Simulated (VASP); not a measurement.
# LuTeCl in VASP: notebook, part 2 of 2

VASP 6.6.1.

**3. Single point, PBE+D3(BJ)**

Input file INCAR:

```
ALGO     = Normal         # electronic algorithm
DIPOL    = 0.5 0.5 0.500
EDIFF    = 1E-6           # SCF threshold, eV
ENCUT    = 520            # plane-wave cutoff, eV
GGA      = PE             # functional
IDIPOL   = 3            
ISIF     = 2              # what is computed and relaxed
ISMEAR   = 0              # smearing method
IVDW     = 12             # dispersion correction
LASPH    = T              # aspherical terms in the spheres
LCHARG   = T              # write CHGCAR
LDIPOL   = T            
LELF     = T              # ELF
LREAL    = F              # projectors in reciprocal space
LVACPOTAV= T            
LVHAR    = T            
LWAVE    = F              # write WAVECAR
NBANDS   = 26             # bands
NELM     = 100            # most SCF steps
PREC     = Accurate       # precision mode
SIGMA    = 0.02           # smearing width, eV
```

Input file KPOINTS:

```
k-points
0
Gamma
  9 9 1
```

Input file POSCAR:

```
LuTeCl
1.0
    3.9507725049      0.0000000000      0.0000000000
   -1.9753862524      3.4214693538      0.0000000000
    0.0000000000      0.0000000000     32.0000000000
Lu Te Cl
1 1 1
Direct
    0.0000000000      0.0000000000      0.4989667792
    0.3333333333      0.6666666667      0.5555017876
    0.3333333333      0.6666666667      0.4455314332
```

Potentials or basis: VASP PAW PBE potentials, release 64 (Lu, Te, Cl).

Started as:

```
> cat potpaw_PBE.64/Lu/POTCAR potpaw_PBE.64/Te/POTCAR potpaw_PBE.64/Cl/POTCAR > POTCAR
> mpirun -np 1 vasp_std > vasp.out
```

OUTCAR:

```text
EDIFF = 1E-6
   ENCUT = 520
   GGA = PE
   ISIF = 2
   ISMEAR = 0
   IVDW = 12
   LASPH = T
   LREAL = F
   NELM = 100
   PREC = Accurate
 IVDW          = 12

 ion  position               nearest neighbor table
   1  0.000  0.000  0.499-   3 2.85   3 2.85   3 2.85   2 2.91   2 2.91   2 2.91
   2  0.333  0.667  0.556-   1 2.91   1 2.91   1 2.91
   3  0.333  0.667  0.446-   1 2.85   1 2.85   1 2.85

  LATTYP: Found a hexagonal cell.
 ALAT       =     3.9507725049
 C/A-ratio  =     8.0996817611

  Lattice vectors:

 A1 = (   3.9507725049,   0.0000000000,   0.0000000000)
 A2 = (  -1.9753862524,   3.4214693538,   0.0000000000)
 A3 = (   0.0000000000,   0.0000000000,  32.0000000000)

Analysis of symmetry for initial positions (statically):
=====================================================================
 Subroutine PRICEL returns:
 Original cell was already a primitive cell.

 Routine SETGRP: Setting up the symmetry group for a
 hexagonal supercell.

 Subroutine GETGRP returns: Found  6 space group operations
 (whereof  6 operations were pure point group operations)
 out of a pool of 24 trial point group operations.

The static configuration has the point symmetry C_3v.

Analysis of symmetry for dynamics (positions and initial velocities):
=====================================================================
 Subroutine PRICEL returns:
 Original cell was already a primitive cell.

 Routine SETGRP: Setting up the symmetry group for a
 hexagonal supercell.

 Subroutine GETGRP returns: Found  6 space group operations
 (whereof  6 operations were pure point group operations)
 out of a pool of 24 trial point group operations.

The dynamic configuration has the point symmetry C_3v.

 Subroutine INISYM returns: Found  6 space group operations
 (whereof  6 operations are pure point group operations),
 and found     1 'primitive' translations

----------------------------------------------------------------------------------------

                                     Primitive cell

  volume of cell :     432.5583

  direct lattice vectors                    reciprocal lattice vectors
     3.950772505  0.000000000  0.000000000     0.253115055  0.146136045  0.000000000
    -1.975386252  3.421469354  0.000000000     0.000000000  0.292272090  0.000000000
     0.000000000  0.000000000 32.000000000     0.000000000  0.000000000  0.031250000

  length of vectors
     3.950772505  3.950772505 32.000000000     0.292272090  0.292272090  0.031250000

  position of ions in fractional coordinates (direct lattice)
     0.000000000  0.000000000  0.498966779
     0.333333333  0.666666667  0.555501788
     0.333333333  0.666666667  0.445531433

  ion indices of the primitive-cell ions
   primitive index   ion index
                 1           1
                 2           2
                 3           3

----------------------------------------------------------------------------------------

 KPOINTS: k-points

Automatic generation of k-mesh.
 Grid dimensions read from file:
[... 25 lines left out ...]
  0.333333  0.000000  0.000000      6.000000
  0.444444  0.000000  0.000000      6.000000
  0.111111  0.111111  0.000000      6.000000
  0.222222  0.111111  0.000000     12.000000
  0.333333  0.111111  0.000000     12.000000
  0.444444  0.111111  0.000000      6.000000
  0.222222  0.222222  0.000000      6.000000
  0.333333  0.222222  0.000000     12.000000
  0.333333  0.333333  0.000000      2.000000
   k-points           NKPTS =     12   k-points in BZ     NKDIM =     12   number of bands    NBANDS=     26
   number of dos      NEDOS =    301   number of ions     NIONS =      3
   total plane-waves  NPLWV = 216000
   dimension x,y,z NGX =    30 NGY =   30 NGZ =  240
   dimension x,y,z NGXF=    60 NGYF=   60 NGZF=  480
   ions per type =               1   1   1
   NGX,Y,Z   is equivalent  to a cutoff of  12.62, 12.62, 12.47 a.u.
   NGXF,Y,Z  is equivalent  to a cutoff of  25.25, 25.25, 24.94 a.u.
 SYSTEM =  unknown system
   PREC   = accura    normal or accurate (medium, high low for compatibility)
   ISTART =      0    job   : 0-new  1-cont  2-samecut
   ICHARG =      2    charge: 1-file 2-atom 10-const
   ISPIN  =      1    spin polarized calculation?
   LNONCOLLINEAR =      F non collinear calculations
   LSORBIT =      F    spin-orbit coupling
   LASPH  =      T    aspherical Exc in radial PAW
   ENCUT  =  520.0 eV  38.22 Ry    6.18 a.u.   7.35  7.35 59.50*2*pi/ulx,y,z
   NELM   =    100;   NELMIN=  2; NELMDL= -5     # of ELM steps
   EDIFF  = 0.1E-05   stopping-criterion for ELM
   LREAL  =      F    real-space projection
   EDIFFG = 0.1E-04   stopping-criterion for IOM
   NSW    =      0    number of steps for IOM
   IBRION =     -1    ionic relax: 0-MD 1-quasi-New 2-CG
   NFREE  =      0    steps in history (QN), initial steepest desc. (CG)
   ISIF   =      2    stress and relaxation
   ISYM   =      2    0-nonsym 1-usesym 2-fastsym
   POTIM  = 0.5000    time-step for ionic-motion
   TEBEG  =    0.0;   TEEND  =   0.0 temperature during run
   PSTRESS=    0.0 pullay stress
   NELECT =      38.0000    total number of electrons
   NUPDOWN=      -1.0000    fix difference up-down
   EMIN   =  10.00;   EMAX   =-10.00  energy-range for DOS
   EFERMI =   0.00;   METHOD = LEGACY
   ISMEAR =     0;   SIGMA  =   0.02  broadening in eV -4-tet -1-fermi 0-gaus
   EFERMI_NEDOS =   21; number of points for ismear=-14 and -15
   IALGO  =     38    algorithm
   IMIX   =      4    mixing-type and parameters
     AMIX     =   0.40;   BMIX     =  1.00
     AMIX_MAG =   1.60;   BMIX_MAG =  1.00
  volume/ion in A,a.u.               =     144.19       973.02
  Fermi-wavevector in a.u.,A,eV,Ry     =   0.727759  1.375266  7.206104  0.529634
  Thomas-Fermi vector in A             =   1.819063
   LORBIT       =      0    0 simple, 1 ext, 2 COOP (PROOUT), +10 PAW based schemes
   GGA     = PE    functional components
   LHFCALC =     F    Hartree Fock is set to
   AEXX    =    0.0000 exact exchange contribution
   IVDW    =    12    specifies the selected vdW correction
   LEPSILON=     F    determine dielectric tensor
   LRPA    =     F    only Hartree local field effects (RPA)
 non-spin polarized calculation
 Gauss-broadening in eV      SIGMA  =   0.02
  energy-cutoff  :      520.00
  volume of cell :      432.56
 maximum number of plane-waves:     11777
 NGX is ok and might be reduce to    30
   NGX = 15   NGY = 15   NGZ =119

 dipolmoment           0.000000      0.000000     -0.000027 electrons x Angstroem

 number of electron      38.0000009 magnetization

 dipolmoment           0.000000      0.000000      0.053721 electrons x Angstroem

 Free energy of the ion-electron system (eV)
  ---------------------------------------------------
  ext. energy  EPLUGINS =         0.00000000
  ---------------------------------------------------
  free energy    TOTEN  =       -13.80630771 eV

  energy without entropy =      -13.80630771  energy(sigma->0) =      -13.80630771

 E-fermi :  -3.2799     XC(G=0):  -2.2030

 val. band max:       -3.5335093755   @ k =   0.0000   0.0000   0.0000
 cond. band min:      -2.4834910617   @ k =   0.4444   0.0000   0.0000
 fundamental gap:      1.0500183138
 Fermi energy:        -3.2799045936

 k-point     1 :       0.0000    0.0000    0.0000
  band No.  band energies     occupation
      1     -59.8975      2.00000
      2     -30.5778      2.00000
      3     -30.5437      2.00000
      4     -30.5437      2.00000
      5     -19.6310      2.00000
      6     -14.0171      2.00000
[... 337 lines left out ...]
     25       2.1080      0.00000
     26       2.7148      0.00000

------------------------ aborting loop because EDIFF is reached ----------------------------------------

 Edisp (eV)   -0.66137

 E8    (eV) :    -0.3193

  FORCE on cell =-STRESS in cart. coord.  units (eV):
  Direction    XX          YY          ZZ          XY          YZ          ZX
  --------------------------------------------------------------------------------------
  -------------------------------------------------------------------------------------
  Total       0.02660     0.02660     0.10087     0.00000     0.00000     0.00000
  in kB       0.09853     0.09853     0.37363     0.00000     0.00000     0.00000
  external pressure =        0.19 kB  Pullay stress =        0.00 kB

 VOLUME and BASIS-vectors are now :
 -----------------------------------------------------------------------------
  energy-cutoff  :      520.00
  volume of cell :      432.56
      direct lattice vectors                 reciprocal lattice vectors
     3.950772505  0.000000000  0.000000000     0.253115055  0.146136045  0.000000000
    -1.975386252  3.421469354  0.000000000     0.000000000  0.292272090  0.000000000
     0.000000000  0.000000000 32.000000000     0.000000000  0.000000000  0.031250000

 POSITION                                       TOTAL-FORCE (eV/Angst)
 -----------------------------------------------------------------------------------
      0.00000      0.00000     15.96694        -0.000000      0.000000     -0.036447
     -0.00000      2.28098     17.77606        -0.000000     -0.000000      0.054163
     -0.00000      2.28098     14.25701         0.000000     -0.000000     -0.017717
 -----------------------------------------------------------------------------------
    total drift:                                0.000000     -0.000000     -0.000026

  FREE ENERGIE OF THE ION-ELECTRON SYSTEM (eV)
  ---------------------------------------------------
  free  energy   TOTEN  =       -14.4676741510 eV

  energy  without entropy=      -14.4676741510  energy(sigma->0) =      -14.46767415

 vacuum level on the upper side and lower side of the slab         2.123         1.404
```

Wall time 6 min (1 thread of AMD EPYC 7R43 (Zen 3), shared host); peak memory 0.54 GiB.

Results:

```yaml
Free_energy: -14.4677 eV
Largest_force: 0.054 eV/Å
Band_gap_on_the_k_mesh: 1.05 eV, indirect (least direct gap 1.53 eV)
Dispersion_energy_per_atom: -0.220 eV
Ionisation_potential_of_the_upper_face: 5.66 eV
```

Forces in eV/Å, atoms in the order of the input:
```
Lu   0.000  0.000 -0.036
Te   0.000  0.000  0.054
Cl   0.000  0.000 -0.018
```

Caveat: spin-orbit coupling is left out, which moves the levels of the heavy elements. PBE gaps usually lie below the measured ones, often by a third to a half.
